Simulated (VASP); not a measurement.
# LaPb3 (P1) in VASP: single point with PBE

Aim: the single point of LaPb3 with PBE.

Everything below comes from runs of VASP 6.6.1. Logs are shortened: lines on timing, memory, paths and dates and some standing lists are left out, and cuts for length are marked.

**1. The cell of the first run**

The typed cell holds 4 atoms: a = 5.069 Å, b = 5.081 Å, c = 5.055 Å, α = 90.30°, β = 90.12°, γ = 90.30°.

**2. Single point, PBE**

File INCAR:

```
SYSTEM = LaPb3
PREC = Accurate
ENCUT = 400
EDIFF = 1E-6
ISMEAR = 1
SIGMA = 0.15
LREAL = .False.
LASPH = .True.
NELM = 200
ALGO = Normal
ISIF = 2
LWAVE = .False.
LCHARG = .True.
GGA = PE
LELF = .True.
LVHAR = .True.
NBANDS = 34
GGA_COMPAT = .False.
LMAXMIX = 6
```

File KPOINTS:

```
regular mesh
0
Gamma
  3 3 3
  0 0 0
```

File POSCAR:

```
LaPb3
1.0
    5.0693900000     -0.0131610000     -0.0053690000
   -0.0131610000      5.0813460000     -0.0130880000
   -0.0053690000     -0.0130880000      5.0549440000
La Pb
1 3
Direct
    0.0124686985      0.9933149603      0.9993810912
    0.0563942118      0.5385503081      0.5104102690
    0.5528119764      0.9640314794      0.5000720664
    0.5071780044      0.5411225942      0.9635666095
```

Potentials or basis: VASP PAW PBE potentials, release 64 (La, Pb_d).

The run is started by

```sh
$ cat potpaw_PBE.64/La/POTCAR potpaw_PBE.64/Pb_d/POTCAR > POTCAR
$ mpirun -np 1 vasp_std > vasp.out
```

OUTCAR:

```text
SYSTEM = LaPb3
   PREC = Accurate
   ENCUT = 400
   EDIFF = 1E-6
   ISMEAR = 1
   LREAL = .False.
   LASPH = .True.
   NELM = 200
   ISIF = 2
   GGA = PE

 ion  position               nearest neighbor table
   1  0.012  0.993  0.999-   2 3.38   4 3.41   3 3.43   4 3.44   3 3.45   2 3.48   2 3.73   3 3.73
                             3 3.73   4 3.74   2 3.78   4 3.80
   2  0.056  0.539  0.510-   4 3.23   3 3.31   3 3.35   1 3.38   1 3.48   4 3.59   4 3.61   1 3.73
                             1 3.78   3 3.86   3 3.87   4 3.92
   3  0.553  0.964  0.500-   4 3.20   2 3.31   2 3.35   1 3.43   1 3.45   4 3.46   1 3.73   1 3.73
                             4 3.75   2 3.86   2 3.87   4 4.01
   4  0.507  0.541  0.964-   3 3.20   2 3.23   1 3.41   1 3.44   3 3.46   2 3.59   2 3.61   1 3.74
                             3 3.75   1 3.80   2 3.92   3 4.01

  LATTYP: Found a triclinic cell.
 ALAT       =     7.1590705790
 B/A-ratio  =     0.7081100642
 C/A-ratio  =     0.7060921860
 COS(alpha) =     0.0021144918
 COS(beta)  =     0.0051612151
 COS(gamma) =     0.7044309449

  Lattice vectors:

 A1 = (   5.0562290000,   5.0681850000,  -0.0184570000)
 A2 = (   5.0693900000,  -0.0131610000,  -0.0053690000)
 A3 = (   0.0053690000,   0.0130880000,  -5.0549440000)

Analysis of symmetry for initial positions (statically):
=====================================================================
 Subroutine PRICEL returns:
 Original cell was already a primitive cell.

 Routine SETGRP: Setting up the symmetry group for a
 triclinic supercell.

 Subroutine GETGRP returns: Found  1 space group operations
 (whereof  1 operations were pure point group operations)
 out of a pool of  2 trial point group operations.

The static configuration has the point symmetry C_1 .

Analysis of symmetry for dynamics (positions and initial velocities):
=====================================================================
 Subroutine PRICEL returns:
 Original cell was already a primitive cell.

 Routine SETGRP: Setting up the symmetry group for a
 triclinic supercell.

 Subroutine GETGRP returns: Found  1 space group operations
 (whereof  1 operations were pure point group operations)
 out of a pool of  2 trial point group operations.

The dynamic configuration has the point symmetry C_1 .

 Subroutine INISYM returns: Found  1 space group operations
 (whereof  1 operations are pure point group operations),
 and found     1 'primitive' translations

[... 87 lines left out ...]
   EDIFF  = 0.1E-05   stopping-criterion for ELM
   LREAL  =      F    real-space projection
   EDIFFG = 0.1E-04   stopping-criterion for IOM
   NSW    =      0    number of steps for IOM
   IBRION =     -1    ionic relax: 0-MD 1-quasi-New 2-CG
   NFREE  =      0    steps in history (QN), initial steepest desc. (CG)
   ISIF   =      2    stress and relaxation
   ISYM   =      2    0-nonsym 1-usesym 2-fastsym
   POTIM  = 0.5000    time-step for ionic-motion
   TEBEG  =    0.0;   TEEND  =   0.0 temperature during run
   PSTRESS=    0.0 pullay stress
   NELECT =      53.0000    total number of electrons
   NUPDOWN=      -1.0000    fix difference up-down
   EMIN   =  10.00;   EMAX   =-10.00  energy-range for DOS
   EFERMI =   0.00;   METHOD = LEGACY
   ISMEAR =     1;   SIGMA  =   0.15  broadening in eV -4-tet -1-fermi 0-gaus
   EFERMI_NEDOS =   21; number of points for ismear=-14 and -15
   IALGO  =     38    algorithm
   IMIX   =      4    mixing-type and parameters
     AMIX     =   0.40;   BMIX     =  1.00
     AMIX_MAG =   1.60;   BMIX_MAG =  1.00
  volume/ion in A,a.u.               =      32.55       219.68
  Fermi-wavevector in a.u.,A,eV,Ry     =   1.213255  2.292719 20.027596  1.471987
  Thomas-Fermi vector in A             =   2.348713
   LORBIT       =      0    0 simple, 1 ext, 2 COOP (PROOUT), +10 PAW based schemes
   GGA     = PE    functional components
   LHFCALC =     F    Hartree Fock is set to
   AEXX    =    0.0000 exact exchange contribution
   IVDW    =     0    specifies the selected vdW correction
   LEPSILON=     F    determine dielectric tensor
   LRPA    =     F    only Hartree local field effects (RPA)
 non-spin polarized calculation
 Methfessel and Paxton  Order N= 1 SIGMA  =   0.15
  energy-cutoff  :      400.00
  volume of cell :      130.21
 maximum number of plane-waves:      2370
 NGX is ok and might be reduce to    36
   NGX = 17   NGY = 17   NGZ = 17

 number of electron      53.0000002 magnetization

 Free energy of the ion-electron system (eV)
  ---------------------------------------------------
  ext. energy  EPLUGINS =         0.00000000
  ---------------------------------------------------
  free energy    TOTEN  =       -16.98294414 eV

  energy without entropy =      -16.97171646  energy(sigma->0) =      -16.97920158

 E-fermi :   7.4664     XC(G=0):  -9.8842

 val. band max:        7.4619535360   @ k =  -0.3333  -0.0000   0.3333
 cond. band min:       7.4939169072   @ k =  -0.3333   0.3333  -0.0000
 fundamental gap:      0.0319633712
 Fermi energy:         7.4663662558

 k-point     1 :       0.0000    0.0000    0.0000
  band No.  band energies     occupation
      1     -25.8889      2.00000
      2      -9.8201      2.00000
      3      -9.8082      2.00000
      4      -9.7770      2.00000
      5      -9.7529      2.00000
      6      -9.7213      2.00000
[... 507 lines left out ...]
     33       9.0262     -0.00000
     34       9.2112     -0.00000

------------------------ aborting loop because EDIFF is reached ----------------------------------------

  FORCE on cell =-STRESS in cart. coord.  units (eV):
  Direction    XX          YY          ZZ          XY          YZ          ZX
  --------------------------------------------------------------------------------------
  -------------------------------------------------------------------------------------
  Total       -0.4701152     -1.2315827     -0.2102143     -0.1153490     -0.1323408      0.2992558
  in kB       -5.7845602    -15.1540830     -2.5865946     -1.4193187     -1.6283956      3.6822110
  external PRESSURE =      -7.8417459 kB  Pullay stress =       0.0000000 kB

 VOLUME and BASIS-vectors are now :
 -----------------------------------------------------------------------------
  energy-cutoff  :      400.00
  volume of cell :      130.21
      direct lattice vectors                 reciprocal lattice vectors
     5.069390000 -0.013161000 -0.005369000     0.197263944  0.000511469  0.000210844
    -0.013161000  5.081346000 -0.013088000     0.000511469  0.196800888  0.000510090
    -0.005369000 -0.013088000  5.054944000     0.000210844  0.000510090  0.197827673

 POSITION                                       TOTAL-FORCE (eV/Angst)
 -----------------------------------------------------------------------------------
      0.04477      5.03413      5.03875         0.244914      0.510010      0.120785
      0.27606      2.72914      2.57274        -0.303297     -0.569081     -0.344994
      2.78705      4.88476      2.51225        -0.248233      0.675289     -0.255169
      2.55879      2.73035      4.86097         0.306616     -0.616217      0.479377
 -----------------------------------------------------------------------------------
    total drift:                               -0.000128     -0.000415      0.000089

  FREE ENERGIE OF THE ION-ELECTRON SYSTEM (eV)
  ---------------------------------------------------
  free  energy   TOTEN  =       -16.9829441419 eV

  energy  without entropy=      -16.9717164564  energy(sigma->0) =      -16.97920158
```

OSZICAR:

```text
N       E                     dE             d eps       ncg     rms          rms(c)
DAV:   1     0.607925137051E+03    0.60793E+03   -0.19549E+04   952   0.176E+03
DAV:   2     0.817319985374E+02   -0.52619E+03   -0.50953E+03   968   0.417E+02
DAV:   3    -0.102137754239E+02   -0.91946E+02   -0.90440E+02  1084   0.221E+02
DAV:   4    -0.168528464777E+02   -0.66391E+01   -0.65368E+01  1470   0.638E+01
DAV:   5    -0.173090651581E+02   -0.45622E+00   -0.45484E+00  1800   0.129E+01    0.295E+00
DAV:   6    -0.170197592752E+02    0.28931E+00   -0.31548E+00  1598   0.133E+01    0.197E+00
DAV:   7    -0.169878346981E+02    0.31925E-01   -0.24429E-01  1630   0.399E+00    0.127E+00
DAV:   8    -0.169879626780E+02   -0.12798E-03   -0.24487E-01  1528   0.355E+00    0.399E-01
DAV:   9    -0.169827452993E+02    0.52174E-02   -0.89688E-02  1700   0.316E+00    0.233E-01
DAV:  10    -0.169830346084E+02   -0.28931E-03   -0.66219E-03  1480   0.890E-01    0.530E-02
DAV:  11    -0.169829629617E+02    0.71647E-04   -0.20019E-03  1784   0.369E-01    0.261E-02
DAV:  12    -0.169829463903E+02    0.16571E-04   -0.18211E-04  1408   0.157E-01    0.118E-02
DAV:  13    -0.169829443899E+02    0.20004E-05   -0.33097E-05  1544   0.490E-02    0.372E-03
DAV:  14    -0.169829441419E+02    0.24796E-06   -0.23750E-06  1056   0.154E-02
   1 F= -.16982944E+02 E0= -.16979202E+02  d E =-.112277E-01
```

It took 40 s on 1 thread of Intel Xeon 8481C, shared host; peak memory 0.23 GiB.

What came out:

| Property | Result |
| --- | --- |
| Free energy | -16.9829 eV |
| Pressure | -0.8 GPa |
| Largest force | 0.839 eV/Å |
| Band gap on the k mesh | zero (an odd number of electrons rules out a gap without spin polarisation) |

Forces on the atoms (eV/Å):
```
La   0.245  0.510  0.121
Pb  -0.303 -0.569 -0.345
Pb  -0.248  0.675 -0.255
Pb   0.307 -0.616  0.479
```

Stress tensor (GPa, compression positive):
```
-0.58 -0.14  0.37
-0.14 -1.52 -0.16
 0.37 -0.16 -0.26
```

Caveat: the k points lie up to 0.41 Å⁻¹ apart, too coarse for converged energies and pressures of a metal; spin-orbit coupling is left out, which moves the levels of the heavy elements.

The gap in the log of VASP goes by the Fermi energy; the results here count the filled bands.